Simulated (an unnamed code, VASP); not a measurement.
# Cross-check of Te2Pd between VASP and the unnamed code, part 2 of 2

Aim: how closely do two programs agree when they are given the same cell, functional and k mesh? The cell is taken from a series of runs on this material, whose earlier steps may have relaxed, scaled, displaced or heated it; both programs get it as it stands.

VASP 6.6.1 and the unnamed code.

So far: Set-up; the unnamed code: zone-centre phonons, LDA.

## (3) VASP: zone-centre phonons, LDA

Level of this step: LDA; plane waves and PAW (Pd, Te) (VASP).

The same cell, functional (in two slightly different forms), mesh and smearing now go to VASP, with its own data sets.

Lines of VASP's logs that name or quote its potential files are left out.

INCAR reads:

```
SYSTEM = Te2Pd
PREC = Accurate
ENCUT = 500
EDIFF = 1E-08
NELM = 120
ISMEAR = 1
SIGMA = 0.2
LREAL = .FALSE.
ALGO = Normal
GGA = PW92
NBANDS = 17
LASPH = .TRUE.
LORBIT = 11
LWAVE = .FALSE.
LCHARG = .FALSE.
ISIF = 2
IBRION = 8
GGA_COMPAT = .FALSE.
NELMDL = -8
KPAR = 2
```

POSCAR reads:

```
Te2Pd
1.0
    3.7503792358      0.0000000000      0.0000000000
   -1.8751896179      3.4103198766      0.0000000000
    0.0000000000      0.0000000000     31.0000000000
Pd Te
1 2
Direct
    0.3395737581      0.6791475163      0.3225806452
    0.6635464543      0.3270929086      0.3704593784
    0.6635464543      0.3270929086      0.2747019120
```

KPOINTS reads:

```
Automatic mesh
0
Gamma
15 15 1
0 0 0
```

PAW data sets: Pd and Te (LDA family, release 64).

Launch:

```console
$ mpirun -np 2 vasp_std
```

Numbers of over 12 decimals in the logs are rounded to 6 here.

The log of the run:

```text
[banner, memory and clock lines left out]
running    2 mpi-ranks, on    1 nodes
 distrk:  each k-point on    1 cores,    2 groups
 distr:  one band on    1 cores,    1 groups

 POSCAR found type information on POSCAR PdTe
 POSCAR found :  2 types and       3 ions
|                                                                             |
|               ----> ADVICE to this user running VASP <----                  |
|                                                                             |
|     You enforced a specific xc type in the INCAR file but a different       |
|     [... a line on the potential file left out ...]
|     I HOPE YOU KNOW WHAT YOU ARE DOING!                                     |
|                                                                             |

 LDA part: xc-table for (Slater(with rela. corr.)+PW92), standard interpolation
 POSCAR, INCAR and KPOINTS ok, starting setup
 FFT: planning ... GRIDC
 FFT: planning ... GRID_SOFT
 FFT: planning ... GRID
 WAVECAR not read
 entering main loop
       N       E                     dE             d eps       ncg     rms          rms(c)
DAV:   1     0.160084628126E+03    0.16008E+03   -0.64355E+03  2176   0.861E+02
DAV:   2     0.841509345532E+00   -0.15924E+03   -0.15128E+03  3336   0.157E+02
DAV:   3    -0.141758618326E+02   -0.15017E+02   -0.14898E+02  2625   0.592E+01
DAV:   4    -0.144914652666E+02   -0.31560E+00   -0.31484E+00  3454   0.990E+00
DAV:   5    -0.144948274669E+02   -0.33622E-02   -0.33620E-02  3461   0.100E+00
DAV:   6    -0.144948951023E+02   -0.67635E-04   -0.67635E-04  3499   0.955E-02
DAV:   7    -0.144948969617E+02   -0.18594E-05   -0.18593E-05  3549   0.149E-02
DAV:   8    -0.144948970220E+02   -0.60238E-07   -0.60454E-07  3486   0.197E-03    0.125E+01
DAV:   9    -0.142799181270E+02    0.21498E+00   -0.51588E-01  2635   0.670E+00    0.702E+00
DAV:  10    -0.142863105132E+02   -0.63924E-02   -0.80758E-01  2710   0.850E+00    0.229E+00
DAV:  11    -0.141860829782E+02    0.10023E+00   -0.43145E-01  2485   0.670E+00    0.523E-01
DAV:  12    -0.141874186350E+02   -0.13357E-02   -0.26170E-02  2807   0.939E-01    0.466E-01
DAV:  13    -0.141864874993E+02    0.93114E-03   -0.29000E-03  2836   0.530E-01    0.147E-01
DAV:  14    -0.141866336414E+02   -0.14614E-03   -0.42621E-04  2641   0.134E-01    0.861E-02
[...]
DAV:  26    -0.141874722359E+02   -0.93973E-06   -0.22557E-08  2134   0.940E-04    0.714E-04
DAV:  27    -0.141874724415E+02   -0.20562E-06   -0.33755E-09  2307   0.578E-04    0.324E-04
DAV:  28    -0.141874727681E+02   -0.32651E-06   -0.77454E-09  2213   0.594E-04    0.141E-04
DAV:  29    -0.141874728716E+02   -0.10357E-06   -0.85272E-10  2261   0.161E-04    0.180E-04
DAV:  30    -0.141874729467E+02   -0.75063E-07    0.16927E-10  2060   0.742E-05    0.140E-04
DAV:  31    -0.141874729827E+02   -0.36001E-07    0.16401E-11  2140   0.192E-04    0.109E-05
DAV:  32    -0.141874729956E+02   -0.12874E-07    0.47305E-10  1856   0.518E-05    0.394E-05
DAV:  33    -0.141874730000E+02   -0.44274E-08    0.55975E-10  2031   0.172E-05
   1 F= -.14187473E+02 E0= -.14185245E+02  d E =-.668321E-02
 Linear response reoptimize wavefunctions to high precision
DAV:   1    -0.141874730013E+02   -0.12947E-08    0.57306E-10  2015   0.112E-05
DAV:   2    -0.141874730013E+02    0.21828E-10    0.58019E-10  2096   0.319E-06
 Linear response DOF=           6
 Linear response progress:
  Degree of freedom:   1/  6
       N       E                     dE             d eps       ncg     rms          rms(c)
RMM:   1    -0.261510104183E+00   -0.26151E+00   -0.28191E-01  6953   0.340E+00
RMM:   2    -0.257501802298E+00    0.40083E-02   -0.64278E-03  5849   0.494E-01    0.152E-01
RMM:   3    -0.257712164844E+00   -0.21036E-03   -0.18324E-04  5815   0.947E-02    0.913E-02
RMM:   4    -0.258267627504E+00   -0.55546E-03   -0.30995E-04  6104   0.102E-01    0.169E-02
RMM:   5    -0.258204006028E+00    0.63621E-04   -0.79911E-06  6142   0.200E-02    0.101E-02
RMM:   6    -0.258147685021E+00    0.56321E-04   -0.58558E-06  6343   0.136E-02    0.171E-03
RMM:   7    -0.258152209892E+00   -0.45249E-05   -0.50849E-07  6545   0.458E-03    0.118E-03
RMM:   8    -0.258149086020E+00    0.31239E-05   -0.22147E-08  6637   0.154E-03    0.798E-04
RMM:   9    -0.258142428760E+00    0.66573E-05    0.26993E-07  6593   0.841E-04    0.919E-05
RMM:  10    -0.258142562584E+00   -0.13382E-06    0.38814E-07  6915   0.255E-04    0.644E-05
RMM:  11    -0.258142622347E+00   -0.59764E-07    0.83414E-08  6721   0.690E-05    0.211E-05
RMM:  12    -0.258142768214E+00   -0.14587E-06   -0.17253E-09  6961   0.271E-05    0.781E-06
RMM:  13    -0.258142838939E+00   -0.70726E-07   -0.11899E-09  6877   0.158E-05    0.197E-06
RMM:  14    -0.258142836618E+00    0.23215E-08   -0.11345E-08  6467   0.840E-06    0.150E-06
 first order change of Fermi-energy  -0.58931E-03
 force on displaced ion       1 direction 1 :  -6.578  -0.006   0.000
 Linear response progress:
  Degree of freedom:   2/  6
       N       E                     dE             d eps       ncg     rms          rms(c)
RMM:   1    -0.262037810935E+00   -0.26204E+00   -0.28373E-01  3906   0.340E+00
RMM:   2    -0.257578442275E+00    0.44594E-02   -0.66916E-03  3333   0.498E-01    0.155E-01
RMM:   3    -0.257828434427E+00   -0.24999E-03   -0.17846E-04  3319   0.936E-02    0.951E-02
RMM:   4    -0.258407471960E+00   -0.57904E-03   -0.26711E-04  3521   0.971E-02    0.203E-02
RMM:   5    -0.258366428932E+00    0.41043E-04   -0.18926E-05  3680   0.276E-02    0.117E-02
RMM:   6    -0.258323882794E+00    0.42546E-04   -0.40861E-06  3676   0.125E-02    0.647E-03
RMM:   7    -0.258297649921E+00    0.26233E-04   -0.10886E-06  3684   0.648E-03    0.923E-04
RMM:   8    -0.258293421330E+00    0.42286E-05   -0.10975E-07  3785   0.190E-03    0.505E-04
RMM:   9    -0.258290773775E+00    0.26476E-05   -0.13391E-09  3870   0.373E-04    0.177E-04
RMM:  10    -0.258289969646E+00    0.80413E-06   -0.54287E-10  3836   0.239E-04    0.635E-05
RMM:  11    -0.258290032397E+00   -0.62751E-07    0.51542E-09  3849   0.911E-05    0.240E-05
RMM:  12    -0.258290027601E+00    0.47961E-08    0.76712E-10  3926   0.453E-05    0.183E-05
 first order change of Fermi-energy  -0.12797E+00
 force on displaced ion       1 direction 2 :  -0.000  -7.397   0.000
 Linear response progress:
  Degree of freedom:   3/  6
       N       E                     dE             d eps       ncg     rms          rms(c)
RMM:   1    -0.280978473248E+00   -0.28098E+00   -0.26917E-01  4029   0.333E+00
RMM:   2    -0.276460295305E+00    0.45182E-02   -0.64303E-03  3346   0.521E-01    0.170E-01
RMM:   3    -0.276640402007E+00   -0.18011E-03   -0.17792E-04  3396   0.970E-02    0.971E-02
RMM:   4    -0.277037808367E+00   -0.39741E-03   -0.11250E-04  3646   0.578E-02    0.255E-02
RMM:   5    -0.277089855880E+00   -0.52048E-04   -0.31317E-05  3823   0.235E-02    0.704E-03
RMM:   6    -0.277078521224E+00    0.11335E-04   -0.23732E-06  3763   0.762E-03    0.424E-03
RMM:   7    -0.277053598771E+00    0.24922E-04   -0.16973E-06  3793   0.675E-03    0.141E-03
RMM:   8    -0.277060400714E+00   -0.68019E-05   -0.26106E-07  3751   0.288E-03    0.701E-04
RMM:   9    -0.277058673760E+00    0.17270E-05   -0.22913E-08  3855   0.899E-04    0.333E-04
RMM:  10    -0.277057082111E+00    0.15916E-05    0.12166E-08  3859   0.426E-04    0.103E-04
RMM:  11    -0.277057280160E+00   -0.19805E-06    0.71872E-08  3787   0.182E-04    0.332E-05
RMM:  12    -0.277057345617E+00   -0.65457E-07    0.14574E-07  3943   0.658E-05    0.183E-05
RMM:  13    -0.277057355336E+00   -0.97197E-08    0.10024E-08  3971   0.610E-05    0.124E-05
 first order change of Fermi-energy   0.20536E-03
 force on displaced ion       1 direction 3 :   0.000   0.000  -6.086
 Linear response progress:
  Degree of freedom:   4/  6
       N       E                     dE             d eps       ncg     rms          rms(c)
RMM:   1    -0.416573550368E-01   -0.41657E-01    0.23106E-02  9454   0.105E+00
RMM:   2    -0.407877451995E-01    0.86961E-03   -0.17654E-03  6184   0.232E-01    0.682E-02
RMM:   3    -0.407045231653E-01    0.83222E-04   -0.93631E-05  6171   0.568E-02    0.399E-02
RMM:   4    -0.406266034860E-01    0.77920E-04   -0.13105E-05  6593   0.198E-02    0.162E-02
RMM:   5    -0.405904134718E-01    0.36190E-04   -0.13131E-06  6772   0.739E-03    0.346E-03
RMM:   6    -0.405894023040E-01    0.10112E-05   -0.90959E-07  6887   0.318E-03    0.206E-03
RMM:   7    -0.405887491910E-01    0.65311E-06    0.34658E-07  6873   0.124E-03    0.101E-03
RMM:   8    -0.405884286696E-01    0.32052E-06    0.33090E-07  6985   0.332E-04    0.583E-04
RMM:   9    -0.405880636647E-01    0.36500E-06    0.60722E-08  6887   0.273E-04    0.121E-04
RMM:  10    -0.405879591501E-01    0.10451E-06    0.15045E-08  6988   0.108E-04    0.374E-05
RMM:  11    -0.405879387401E-01    0.20410E-07    0.34449E-09  7012   0.439E-05    0.218E-05
RMM:  12    -0.405879234026E-01    0.15337E-07   -0.71411E-09  6860   0.331E-05    0.666E-06
RMM:  13    -0.405879235930E-01   -0.19039E-09   -0.41462E-09  7161   0.128E-05    0.309E-06
 first order change of Fermi-energy  -0.29173E-04
 force on displaced ion       2 direction 1 :  -3.808  -0.006   0.008
 Linear response progress:
  Degree of freedom:   5/  6
       N       E                     dE             d eps       ncg     rms          rms(c)
RMM:   1    -0.429357757885E-01   -0.42936E-01    0.26966E-02  5369   0.107E+00
RMM:   2    -0.420245063981E-01    0.91127E-03   -0.19074E-03  3525   0.242E-01    0.748E-02
RMM:   3    -0.419382736422E-01    0.86233E-04   -0.10520E-04  3534   0.622E-02    0.450E-02
RMM:   4    -0.418636105232E-01    0.74663E-04   -0.15342E-05  3754   0.247E-02    0.192E-02
RMM:   5    -0.418355176517E-01    0.28093E-04   -0.93268E-06  3852   0.170E-02    0.884E-03
RMM:   6    -0.418287948955E-01    0.67228E-05   -0.29611E-06  3848   0.966E-03    0.307E-03
RMM:   7    -0.418282357441E-01    0.55915E-06   -0.28591E-07  3896   0.238E-03    0.995E-04
RMM:   8    -0.418279548007E-01    0.28094E-06   -0.51624E-08  3936   0.668E-04    0.551E-04
RMM:   9    -0.418277210642E-01    0.23374E-06    0.12021E-08  3904   0.339E-04    0.291E-04
RMM:  10    -0.418274583862E-01    0.26268E-06   -0.15686E-08  3897   0.261E-04    0.491E-05
RMM:  11    -0.418274179357E-01    0.40451E-07   -0.32834E-08  3964   0.558E-05    0.254E-05
RMM:  12    -0.418274022421E-01    0.15694E-07    0.70954E-10  3900   0.446E-05    0.164E-05
RMM:  13    -0.418274112586E-01   -0.90166E-08   -0.23046E-08  3985   0.241E-05    0.887E-06
 first order change of Fermi-energy   0.62794E-01
 force on displaced ion       2 direction 2 :  -0.000  -4.185  -0.071
 Linear response progress:
  Degree of freedom:   6/  6
       N       E                     dE             d eps       ncg     rms          rms(c)
RMM:   1    -0.782378246756E-01   -0.78238E-01    0.34754E-02  5045   0.104E+00
RMM:   2    -0.777055416625E-01    0.53228E-03   -0.17068E-03  3600   0.236E-01    0.186E-01
RMM:   3    -0.776155566502E-01    0.89985E-04   -0.28105E-04  3777   0.101E-01    0.112E-01
RMM:   4    -0.776162795012E-01   -0.72285E-06   -0.33906E-04  3900   0.101E-01    0.743E-02
RMM:   5    -0.775321909953E-01    0.84089E-04   -0.11798E-04  3781   0.635E-02    0.142E-02
RMM:   6    -0.775266763834E-01    0.55146E-05   -0.31246E-06  3858   0.116E-02    0.913E-03
RMM:   7    -0.775160334132E-01    0.10643E-04   -0.11003E-06  3819   0.511E-03    0.169E-03
RMM:   8    -0.775172989592E-01   -0.12655E-05   -0.18523E-07  3888   0.171E-03    0.995E-04
RMM:   9    -0.775172974506E-01    0.15086E-08    0.40060E-08  3889   0.108E-03    0.647E-04
 first order change of Fermi-energy  -0.14172E+01
 force on displaced ion       2 direction 3 :  -0.000  -0.086  -6.758
 Linear response finished
```

Parts of OUTCAR (step 3):

```text
ion  position               nearest neighbor table
   1  0.340  0.679  0.323-   2 2.66   3 2.66   2 2.68   3 2.68   2 2.68   3 2.68
   2  0.664  0.327  0.370-   1 2.66   1 2.68   1 2.68   3 2.97
   3  0.664  0.327  0.275-   1 2.66   1 2.68   1 2.68   2 2.97

  LATTYP: Found a base centered orthorhombic cell.
 ALAT       =     3.7503792358
 B/A-ratio  =     1.8186533479
 C/A-ratio  =     8.2658307470

 Subroutine GETGRP returns: Found  4 space group operations
 (whereof  2 operations were pure point group operations)

The static configuration has the point symmetry C_1h.
 The point group associated with its full space group is C_2v.

 Found     64 irreducible k-points:

   k-points           NKPTS =     64   k-points in BZ     NKDIM =     64   number of bands    NBANDS=     17

   dimension x,y,z NGX =    28 NGY =   28 NGZ =  240
   dimension x,y,z NGXF=    56 NGYF=   56 NGZF=  480

   ENCUT  =  500.0 eV  36.75 Ry    6.06 a.u.   6.84  7.10 56.52*2*pi/ulx,y,z

   NELECT =      22.0000    total number of electrons

 k-points in reciprocal lattice and weights: Automatic mesh
   0.00000000  0.00000000  0.00000000       0.004
   0.06666667  0.00000000  0.00000000       0.018
   0.13333333  0.00000000  0.00000000       0.018
   0.20000000  0.00000000  0.00000000       0.018
   0.26666667  0.00000000  0.00000000       0.018
   0.33333333  0.00000000  0.00000000       0.018
   0.40000000 -0.00000000  0.00000000       0.018
   0.46666667 -0.00000000  0.00000000       0.018
   0.00000000  0.06666667  0.00000000       0.009
[...]
0.00000000  0.46666667  0.00000000       0.009
   0.06666667  0.46666667  0.00000000       0.009

 average (electrostatic) potential at core
       1 -83.5222       2 -97.9477       3 -97.9477

  Total        0.0353160     -0.4197235      0.0838450      0.0000000      0.0000000      0.0000000
  in kB        0.1427086     -1.6960625      0.3388095      0.0000000      0.0000000      0.0000000
  external PRESSURE =      -0.4048481 kB  Pullay stress =       0.0000000 kB

  energy-cutoff  :      500.00
  volume of cell :      396.49
      direct lattice vectors                 reciprocal lattice vectors
     3.750379236  0.000000000  0.000000000     0.266639702  0.146613813  0.000000000
    -1.875189618  3.410319877  0.000000000     0.000000000  0.293227626  0.000000000
     0.000000000  0.000000000 31.000000000     0.000000000  0.000000000  0.032258065

 POSITION                                       TOTAL-FORCE (eV/Angst)
 -----------------------------------------------------------------------------------
     -0.00000      2.31611     10.00000        -0.000000      0.001896      0.000000
      1.87519      1.11549     11.48424         0.000000     -0.000948      0.030680
      1.87519      1.11549      8.51576         0.000000     -0.000948     -0.030680
 -----------------------------------------------------------------------------------
    total drift:                                0.000000      0.000114      0.000023

 Eigenvectors and eigenvalues of the dynamical matrix
 ----------------------------------------------------

   1 f  =    4.907432 THz    30.834305 2PiTHz  163.694314 cm-1    20.295499 meV
             X         Y         Z           dx          dy          dz
     -0.000000  2.316110 10.000000    -0.000000   -0.837266    0.000000
      1.875190  1.115491 11.484241     0.000000    0.381816   -0.060903
      1.875190  1.115491  8.515759     0.000000    0.381816    0.060903

   2 f  =    4.625339 THz    29.061859 2PiTHz  154.284687 cm-1    19.128855 meV
             X         Y         Z           dx          dy          dz
     -0.000000  2.316110 10.000000    -0.840305    0.000000    0.000000
      1.875190  1.115491 11.484241     0.383332   -0.000000   -0.000000
      1.875190  1.115491  8.515759     0.383332    0.000000    0.000000

   3 f  =    4.478085 THz    28.136636 2PiTHz  149.372826 cm-1    18.519862 meV
             X         Y         Z           dx          dy          dz
     -0.000000  2.316110 10.000000    -0.000000   -0.072454    0.000000
      1.875190  1.115491 11.484241     0.000000    0.032931    0.704479
      1.875190  1.115491  8.515759     0.000000    0.032931   -0.704479

   4 f  =    4.456248 THz    27.999430 2PiTHz  148.644425 cm-1    18.429552 meV
             X         Y         Z           dx          dy          dz
     -0.000000  2.316110 10.000000    -0.000000   -0.000000   -0.837683
      1.875190  1.115491 11.484241     0.000000    0.058509    0.381734
      1.875190  1.115491  8.515759     0.000000   -0.058509    0.381734

   5 f  =    2.982090 THz    18.737023 2PiTHz   99.471812 cm-1    12.332927 meV
             X         Y         Z           dx          dy          dz
     -0.000000  2.316110 10.000000     0.000000   -0.000000   -0.069613
      1.875190  1.115491 11.484241    -0.000000   -0.704682    0.031628
      1.875190  1.115491  8.515759     0.000000    0.704682    0.031628

   6 f  =    2.881023 THz    18.102001 2PiTHz   96.100582 cm-1    11.914948 meV
             X         Y         Z           dx          dy          dz
     -0.000000  2.316110 10.000000    -0.000000    0.000000   -0.000000
      1.875190  1.115491 11.484241     0.707107   -0.000000    0.000000
      1.875190  1.115491  8.515759    -0.707107    0.000000    0.000000

   7 f/i=    0.002030 THz     0.012757 2PiTHz    0.067727 cm-1     0.008397 meV
             X         Y         Z           dx          dy          dz
     -0.000000  2.316110 10.000000     0.542113   -0.000000   -0.000000
      1.875190  1.115491 11.484241     0.594186   -0.000000   -0.000000
      1.875190  1.115491  8.515759     0.594186   -0.000000   -0.000000

   8 f/i=    0.003013 THz     0.018930 2PiTHz    0.100498 cm-1     0.012460 meV
             X         Y         Z           dx          dy          dz
     -0.000000  2.316110 10.000000    -0.000000   -0.541974   -0.000000
      1.875190  1.115491 11.484241    -0.000000   -0.594249   -0.000092
      1.875190  1.115491  8.515759    -0.000000   -0.594249    0.000092

   9 f/i=    0.004116 THz     0.025861 2PiTHz    0.137293 cm-1     0.017022 meV
             X         Y         Z           dx          dy          dz
     -0.000000  2.316110 10.000000    -0.000000    0.000000   -0.541703
      1.875190  1.115491 11.484241    -0.000000    0.000079   -0.594373
      1.875190  1.115491  8.515759    -0.000000   -0.000079   -0.594373

 ELASTIC MODULI CONTR FROM IONIC RELAXATION (kBar)
 Direction    XX          YY          ZZ          XY          YZ          ZX
 --------------------------------------------------------------------------------
 XX        -156.8062    -85.5004   -144.3141      0.0000     -0.0000      0.0000
 YY         -85.5004   -191.5936   -167.6438      0.0000      0.0000     -0.0000
 ZZ        -144.3141   -167.6438   -187.3994      0.0000     -0.0000      0.0000
 XY           0.0000      0.0000      0.0000    -39.1829      0.0000      0.0000
 YZ          -0.0000      0.0000     -0.0000      0.0000    -84.1047      0.0000
 ZX           0.0000     -0.0000      0.0000      0.0000      0.0000    -64.5832
 --------------------------------------------------------------------------------
```

## (4) Differences

Known differences besides the potentials themselves: the unnamed code cuts the interaction across the vacuum, VASP repeats the sheet without a dipole correction; the data sets hold 50 valence electrons in the unnamed code (on its PAW soft_1 files) and 22 in VASP; the cutoff is 420 eV in the unnamed code and 500 eV in VASP; VASP's log shows a relativistic correction to its local exchange, the unnamed code's none. Total energies have different zeros and are not compared.

Compared:

| quantity | unnamed code | VASP | difference |
| --- | --- | --- | --- |
| optical mode 1 (cm⁻¹) | 95.9 | 96.1 | -0.20 % |
| optical mode 2 (cm⁻¹) | 99.2 | 99.5 | -0.29 % |
| optical mode 3 (cm⁻¹) | 147.9 | 148.6 | -0.50 % |
| optical mode 4 (cm⁻¹) | 147.9 | 149.4 | -0.96 % |
| optical mode 5 (cm⁻¹) | 153.8 | 154.3 | -0.29 % |
| optical mode 6 (cm⁻¹) | 163.1 | 163.7 | -0.35 % |

Modes are paired by rising frequency, not by their patterns, so a pair may set unlike modes beside each other; they are those without the splitting of longitudinal modes. Where the cell holds vacuum, a pressure given here is an average over it and none of the material.

## (5) Outcome

```
r.m.s. difference of the optical zone-centre modes, each program's sorted by frequency (zone-centre phonons, LDA) : 0.74 cm⁻¹
difference in optical mode 4 (zone-centre phonons, LDA)                                                           : -1.0 %
```

**Reading.** The r.m.s. difference of the optical zone-centre modes, each program's sorted by frequency is 0.74 cm⁻¹ (zone-centre phonons, LDA). The data sets hold unlike numbers of valence electrons (50 in the unnamed code and 22 in VASP), so part of the differences may come from the potentials. Among the rows given in per cent, the largest difference of the zone-centre phonons, LDA pair is in optical mode 4, -1.0 %. How closely two codes agree says nothing of how well the functional describes the real material.

[Lines on the potential files, build, host, timing and source positions are cut from VASP's logs without a mark.]

[Logs are printed without paths, hosts, clocks, repeated set-up lines and the standing remarks that a program may print on its own settings, such as how far it seeks lower states.]

[Hosts, paths, dates, database ids (printed as entryN), source tags and the programs' standing remarks are cut or masked in the printed files.]

[VASP runs that did not converge can be left out without a line of their own.]
